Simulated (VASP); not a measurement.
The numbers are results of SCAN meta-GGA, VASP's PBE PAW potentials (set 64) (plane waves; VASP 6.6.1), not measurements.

A VASP calculation is set up with these files.

INCAR:
```
! general
SYSTEM   =  Au atom
PREC     =  Normal
ENCUT    =  520   ! plane-wave cut-off (eV)
LREAL    =  .FALSE.
LASPH    =  .TRUE.
ISYM     =  0

! electronic loop
EDIFF    =  1E-6
NELM     =  200   ! most electronic steps
ALGO     =  All
LMAXMIX  =  6
LMIXTAU  =  .TRUE.

! smearing
ISMEAR   =  0   ! Gaussian
SIGMA    =  0.01

! functional
METAGGA  =  SCAN

! spin
ISPIN    =  2
MAGMOM   =  1
NUPDOWN  =  1

! output
LWAVE    =  .FALSE.
LCHARG   =  .FALSE.
LORBIT   =  10
```

**POSCAR**
```
Au atom
1.0
 12.0000000000   0.0000000000   0.0000000000
  0.0000000000  12.5000000000   0.0000000000
  0.0000000000   0.0000000000  13.0000000000
Au
1
direct
  0.0000000000   0.0000000000   0.0000000000
```

File KPOINTS:
```
Automatic mesh
0
Gamma
1 1 1
0 0 0
```

POTCAR, in this order: Au (PBE.64 set). Program: vasp_gam. Read from the step before: WAVECAR.

The run wrote:

OSZICAR:
```
       N       E                     dE             d eps       ncg     rms           ort
SDA:   1    -0.656108225032E+02   -0.65611E+02    0.00000E+00    10   0.873E-01   0.000E+00
CGA:   2    -0.656305573525E+02   -0.19735E-01   -0.19771E-01    10   0.231E-01  -0.148E-02
CGA:   3    -0.656372690070E+02   -0.67117E-02   -0.68668E-02    10   0.368E-02  -0.178E-02
CGA:   4    -0.656387702610E+02   -0.15013E-02   -0.16479E-02    10   0.105E-02  -0.551E-03
CGA:   5    -0.656390913873E+02   -0.32113E-03   -0.32544E-03    10   0.219E-03  -0.457E-04
CGA:   6    -0.656391371682E+02   -0.45781E-04   -0.47160E-04    10   0.424E-04   0.487E-04
SDA:   7    -0.656391457548E+02   -0.85866E-05   -0.10199E-04    10   0.124E-04   0.216E-04
SDA:   8    -0.656391485749E+02   -0.28201E-05   -0.29192E-05    10   0.404E-05   0.476E-05
 trl   9    -0.656391478298E+02    0.74516E-06   -0.46561E-06    10   0.404E-05   0.329E-05
SDA:  10    -0.656391477989E+02    0.77599E-06   -0.46561E-06    10   0.240E-05   0.293E-05
   1 F= -.65639148E+02 E0= -.65639148E+02  d E =-.145740E-15  mag=     1.0000
```

**OUTCAR**
```
------------------------ aborting loop because EDIFF is reached ----------------------------------------
  FORCE on cell =-STRESS in cart. coord.  units (eV):
  Direction    XX          YY          ZZ          XY          YZ          ZX
  --------------------------------------------------------------------------------------
  Total       -0.0091630     -0.0032528     -0.0022769      0.0000073      0.0000330      0.0000296
  in kB       -0.0075286     -0.0026726     -0.0018708      0.0000060      0.0000271      0.0000243
  external PRESSURE =      -0.0040240 kB  Pullay stress =       0.0000000 kB
  volume of cell :     1950.00
      direct lattice vectors                 reciprocal lattice vectors
    12.000000000  0.000000000  0.000000000     0.083333333  0.000000000  0.000000000
     0.000000000 12.500000000  0.000000000     0.000000000  0.080000000  0.000000000
     0.000000000  0.000000000 13.000000000     0.000000000  0.000000000  0.076923077
 POSITION                                       TOTAL-FORCE (eV/Angst)
 -----------------------------------------------------------------------------------
      0.00000      0.00000      0.00000        -0.000009     -0.000012      0.000004
 -----------------------------------------------------------------------------------
    total drift:                               -0.000009     -0.000012      0.000004
  FREE ENERGIE OF THE ION-ELECTRON SYSTEM (eV)
  ---------------------------------------------------
  free  energy   TOTEN  =       -65.6391477989 eV

  energy  without entropy=      -65.6391477989  energy(sigma->0) =      -65.63914780

 total charge

# of ion       s       p       d       tot
------------------------------------------
    1        0.496   0.000   9.034   9.531

 magnetization (x)

# of ion       s       p       d       tot
------------------------------------------
    1        0.496  -0.000  -0.055   0.441
```
(Selected blocks of OUTCAR.)

The atom is in its ground configuration, 5d¹⁰6s¹, with one unpaired s electron.

The cell is a free atom in a box.
